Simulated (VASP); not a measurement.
Input of a VASP 6.6.1 run:

Contents of POSCAR:

```
IrS
1.0
    0.0000000000      2.6721059400      2.6721059400
    2.6721059400      0.0000000000      2.6721059400
    2.6721059400      2.6721059400      0.0000000000
Ir S
1 1
Direct
    0.0000000000      0.0000000000      0.0000000000
    0.5000000000      0.5000000000      0.5000000000
```

The input INCAR.step1:

```
PREC = Accurate
ENCUT = 520
EDIFF = 1E-5
ISMEAR = -1
SIGMA = 0.05
LREAL = F
LASPH = T
NELM = 100
ALGO = Normal
ISIF = 2
LWAVE = T
LCHARG = F
GGA = PE
```

The input INCAR.step2:

```
PREC = Accurate
ENCUT = 520
EDIFF = 1E-6
ISMEAR = -1
SIGMA = 0.05
LREAL = F
LASPH = T
NELM = 100
ALGO = Normal
ISIF = 2
LWAVE = F
LCHARG = F
GGA = PE
LHFCALC = T
HFSCREEN = 0.15
AEXX = 0.25
PRECFOCK = Fast
ISTART = 1
```

File KPOINTS:

```
regular mesh
0
Gamma
  5 5 5
```

Potentials or basis: VASP PAW PBE potentials, release 64 (Ir, S).

Launch:

```sh
$ cat potpaw_PBE.64/Ir/POTCAR potpaw_PBE.64/S/POTCAR > POTCAR
$ cp INCAR.step1 INCAR
$ mpirun -np 1 vasp_std > vasp.out
$ cp INCAR.step2 INCAR
$ mpirun -np 1 vasp_std > vasp.out
```

(1) Estimate the pressure.

(2) Estimate the band gap on the k mesh.

Answers

(1) -26.8 GPa.

(2) none (metal or under the smearing width).

Caveat: the k mesh is coarse (spacing up to 0.41 Å⁻¹), so the values aren't converged, least of all with exact exchange; the PAW data sets were made with another functional, which shifts forces and pressure a little.

The HSE(alpha single point behind this (2 atoms in its input) took 5.7 min of wall time on one MPI rank of Intel Xeon Platinum 8259CL (Skylake/Cascade Lake). The host was shared with other jobs.
